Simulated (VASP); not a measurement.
# LaAs (R-3m) in VASP: single point with r2SCAN

Aim: the single point of LaAs with r2SCAN.

All numbers are computed with VASP 6.6.1; they aren't measurements. Logs are shortened: lines on timing, memory, paths and dates and some standing lists are left out, and cuts for length are marked.

### Step 1. The cell of the first run

Symmetry: R-3m, No. 166, trigonal system. The conventional cell has a = 4.524 Å, b = 4.524 Å, c = 10.453 Å, α = 90.00°, β = 90.00°, γ = 120.00°. La (site symmetry -3m) has 6 As at 3.14 Å within 4.1 Å. As (site symmetry -3m) has 6 La at 3.14 Å within 4.1 Å.

### Step 2. Single point, r2SCAN (epitaxial 111 strain +3.1%)

Input file POSCAR:

```
LaAs
1.0
   -0.1211234301      3.0779990925      3.0779990925
    3.0779990925     -0.1211234301      3.0779990925
    3.0779990925      3.0779990925     -0.1211234301
La As
1 1
Direct
    0.0000000000      0.0000000000      0.0000000000
    0.5000000000      0.5000000000      0.5000000000
```

Input file INCAR.step1:

```
SYSTEM = LaAs
ALGO     = Normal         ! electronic algorithm
EDIFF    = 1E-4           ! SCF threshold, eV
ENCUT    = 520            ! plane-wave cutoff, eV
GGA      = PE             ! functional
ISMEAR   = -1             ! smearing method
LASPH    = .True.         ! aspherical terms in the spheres
LCHARG   = .False.        ! write CHGCAR
LREAL    = .False.        ! projectors in reciprocal space
LWAVE    = .True.         ! write WAVECAR
NBANDS   = 15             ! bands
NELM     = 100            ! most SCF steps
PREC     = Accurate       ! precision mode
SIGMA    = 0.02           ! smearing width, eV
```

Input file INCAR.step2:

```
SYSTEM = LaAs
ALGO     = Normal         ! electronic algorithm
EDIFF    = 1E-6           ! SCF threshold, eV
ENCUT    = 520            ! plane-wave cutoff, eV
ISIF     = 2              ! what is computed and relaxed
ISMEAR   = -1             ! smearing method
ISTART   = 1            
LASPH    = .True.         ! aspherical terms in the spheres
LCHARG   = .False.        ! write CHGCAR
LMIXTAU  = .True.       
LREAL    = .False.        ! projectors in reciprocal space
LWAVE    = .False.        ! write WAVECAR
METAGGA  = R2SCAN         ! meta-GGA
NBANDS   = 15             ! bands
NELM     = 100            ! most SCF steps
PREC     = Accurate       ! precision mode
SIGMA    = 0.02           ! smearing width, eV
```

Input file KPOINTS:

```
k-points
0
Gamma
  8 8 8
  0 0 0
```

Potentials or basis: VASP PAW PBE potentials, release 64 (La, As).

Run with:

```bash
cat potpaw_PBE.64/La/POTCAR potpaw_PBE.64/As/POTCAR > POTCAR
cp INCAR.step1 INCAR
mpirun -np 1 vasp_std > vasp.out
cp INCAR.step2 INCAR
mpirun -np 1 vasp_std > vasp.out
```

OUTCAR:

```text
SYSTEM = LaAs
   EDIFF = 1E-6
   ENCUT = 520
   ISIF = 2
   ISMEAR = -1
   ISTART = 1
   LASPH = .True.
   LREAL = .False.
   METAGGA = R2SCAN
   NELM = 100
   PREC = Accurate

 ion  position               nearest neighbor table
   1  0.000  0.000  0.000-   2 3.14   2 3.14   2 3.14   2 3.14   2 3.14   2 3.14
   2  0.500  0.500  0.500-   1 3.14   1 3.14   1 3.14   1 3.14   1 3.14   1 3.14

  LATTYP: Found a trigonal (rhomboedric) cell.
 ALAT       =     4.3546329021
 COS(alpha) =     0.4602922586

  Lattice vectors:

 A1 = (  -0.1211234301,   3.0779990925,   3.0779990925)
 A2 = (   3.0779990925,  -0.1211234301,   3.0779990925)
 A3 = (   3.0779990925,   3.0779990925,  -0.1211234301)

Analysis of symmetry for initial positions (statically):
=====================================================================
 Subroutine PRICEL returns:
 Original cell was already a primitive cell.

 Routine SETGRP: Setting up the symmetry group for a
 trigonal (rhombohedral) supercell.

 Subroutine GETGRP returns: Found 12 space group operations
 (whereof 12 operations were pure point group operations)
 out of a pool of 12 trial point group operations.

The static configuration has the point symmetry D_3d.

Analysis of symmetry for dynamics (positions and initial velocities):
=====================================================================
 Subroutine PRICEL returns:
 Original cell was already a primitive cell.

 Routine SETGRP: Setting up the symmetry group for a
 trigonal (rhombohedral) supercell.

 Subroutine GETGRP returns: Found 12 space group operations
 (whereof 12 operations were pure point group operations)
 out of a pool of 12 trial point group operations.

The dynamic configuration has the point symmetry D_3d.

 Subroutine INISYM returns: Found 12 space group operations
 (whereof 12 operations are pure point group operations),
 and found     1 'primitive' translations

----------------------------------------------------------------------------------------

                                     Primitive cell

  volume of cell :      61.7632

  direct lattice vectors                    reciprocal lattice vectors
    -0.121123430  3.077999092  3.077999092    -0.153155969  0.159429745  0.159429745
     3.077999092 -0.121123430  3.077999092     0.159429745 -0.153155969  0.159429745
     3.077999092  3.077999092 -0.121123430     0.159429745  0.159429745 -0.153155969

  length of vectors
[... 86 lines left out ...]
   IBRION =     -1    ionic relax: 0-MD 1-quasi-New 2-CG
   NFREE  =      0    steps in history (QN), initial steepest desc. (CG)
   ISIF   =      2    stress and relaxation
   ISYM   =      2    0-nonsym 1-usesym 2-fastsym
   POTIM  = 0.5000    time-step for ionic-motion
   TEBEG  =    0.0;   TEEND  =   0.0 temperature during run
   PSTRESS=    0.0 pullay stress
   NELECT =      16.0000    total number of electrons
   NUPDOWN=      -1.0000    fix difference up-down
   EMIN   =  10.00;   EMAX   =-10.00  energy-range for DOS
   EFERMI =   0.00;   METHOD = LEGACY
   ISMEAR =    -1;   SIGMA  =   0.02  broadening in eV -4-tet -1-fermi 0-gaus
   EFERMI_NEDOS =   21; number of points for ismear=-14 and -15
   IALGO  =     38    algorithm
   IMIX   =      4    mixing-type and parameters
     AMIX     =   0.40;   BMIX     =  1.00
     AMIX_MAG =   1.60;   BMIX_MAG =  1.00
  volume/ion in A,a.u.               =      30.88       208.40
  Fermi-wavevector in a.u.,A,eV,Ry     =   1.043610  1.972137 14.818397  1.089121
  Thomas-Fermi vector in A             =   2.178326
   LORBIT       =      0    0 simple, 1 ext, 2 COOP (PROOUT), +10 PAW based schemes
   METAGGA = R2SCAN    functional components
   LHFCALC =     F    Hartree Fock is set to
   AEXX    =    0.0000 exact exchange contribution
   IVDW    =     0    specifies the selected vdW correction
   LEPSILON=     F    determine dielectric tensor
   LRPA    =     F    only Hartree local field effects (RPA)
 non-spin polarized calculation
  energy-cutoff  :      520.00
  volume of cell :       61.76
 maximum number of plane-waves:      1693
   NGX = 17   NGY = 17   NGZ = 17

 number of electron      16.0000000 magnetization

 Free energy of the ion-electron system (eV)
  ---------------------------------------------------
  ext. energy  EPLUGINS =         0.00000000
  ---------------------------------------------------
  free energy    TOTEN  =       -48.10199245 eV

  energy without entropy =      -48.10182146  energy(sigma->0) =      -48.10190696

 E-fermi :   5.6324     XC(G=0):  -9.8284

 val. band max:        5.4387553650   @ k =   0.0000   0.0000   0.0000
 cond. band min:       5.6500036795   @ k =   0.5000   0.5000   0.0000
 fundamental gap:      0.2112483145
 Fermi energy:         5.6324094275

 k-point     1 :       0.0000    0.0000    0.0000
  band No.  band energies     occupation
      1     -27.9784      2.00000
      2     -11.1011      2.00000
      3     -11.1011      2.00000
      4     -11.0883      2.00000
      5      -4.6909      2.00000
      6       5.4388      1.99988
      7       5.4388      1.99988
      8       5.6723      0.24001
      9       7.1715      0.00000
     10       7.1715      0.00000
     11       7.6346      0.00000
     12       8.0843      0.00000
     13       8.1339      0.00000
     14       8.1339      0.00000
[... 401 lines left out ...]
      2     -11.4129      2.00000
      3     -11.1594      2.00000
      4     -11.1032      2.00000
      5      -3.9586      2.00000
      6       3.1449      2.00000
      7       3.9117      2.00000
      8       4.6541      2.00000
      9       7.5771      0.00000
     10       7.7998      0.00000
     11       8.2182      0.00000
     12       8.3238      0.00000
     13       8.4344      0.00000
     14       8.4447      0.00000
     15       8.5306      0.00000

 [... further k-points ...]
[... 5 lines left out ...]
  --------------------------------------------------------------------------------------
  -------------------------------------------------------------------------------------
  Total       -1.0413784     -1.0413784     -1.0413784      0.4562754      0.4562754      0.4562754
  in kB      -27.0140155    -27.0140155    -27.0140155     11.8360721     11.8360721     11.8360721
  external PRESSURE =     -27.0140155 kB  Pullay stress =       0.0000000 kB

 VOLUME and BASIS-vectors are now :
 -----------------------------------------------------------------------------
  energy-cutoff  :      520.00
  volume of cell :       61.76
      direct lattice vectors                 reciprocal lattice vectors
    -0.121123430  3.077999092  3.077999092    -0.153155969  0.159429745  0.159429745
     3.077999092 -0.121123430  3.077999092     0.159429745 -0.153155969  0.159429745
     3.077999092  3.077999092 -0.121123430     0.159429745  0.159429745 -0.153155969

 POSITION                                       TOTAL-FORCE (eV/Angst)
 -----------------------------------------------------------------------------------
      0.00000      0.00000      0.00000         0.000000      0.000000      0.000000
      3.01744      3.01744      3.01744        -0.000000     -0.000000     -0.000000
 -----------------------------------------------------------------------------------
    total drift:                                0.000000     -0.000000      0.000000

  FREE ENERGIE OF THE ION-ELECTRON SYSTEM (eV)
  ---------------------------------------------------
  free  energy   TOTEN  =       -48.1019924550 eV

  energy  without entropy=      -48.1018214581  energy(sigma->0) =      -48.10190696
```

OUTCAR.step1:

```text
SYSTEM = LaAs
   EDIFF = 1E-4
   ENCUT = 520
   GGA = PE
   ISMEAR = -1
   LASPH = .True.
   LREAL = .False.
[... 652 lines left out ...]
      0.00000      0.00000      0.00000         0.000000     -0.000000      0.000000
      3.01744      3.01744      3.01744        -0.000000      0.000000     -0.000000
 -----------------------------------------------------------------------------------
    total drift:                                0.000000     -0.000000     -0.000000

  FREE ENERGIE OF THE ION-ELECTRON SYSTEM (eV)
  ---------------------------------------------------
  free  energy   TOTEN  =       -12.6596478455 eV

  energy  without entropy=      -12.6593160695  energy(sigma->0) =      -12.65948196
```

It took 2.6 min on 1 thread of AMD EPYC 9R45 (Zen 5), shared host; peak memory 0.22 GiB.

What came out:

- Free energy: -48.1020 eV
- Pressure: -2.7 GPa
- Band gap on the k mesh: zero (bands 8 and 9 overlap by 0.02 eV)

Stress tensor (GPa, compression positive):
```
-2.70  1.18  1.18
 1.18 -2.70  1.18
 1.18  1.18 -2.70
```

Caveat: the cell differs from its parent crystal (epitaxial 111 strain +3.1%); the PAW data sets were made with another functional, which shifts forces and pressure a little; spin-orbit coupling is left out, which moves the levels of the heavy elements.
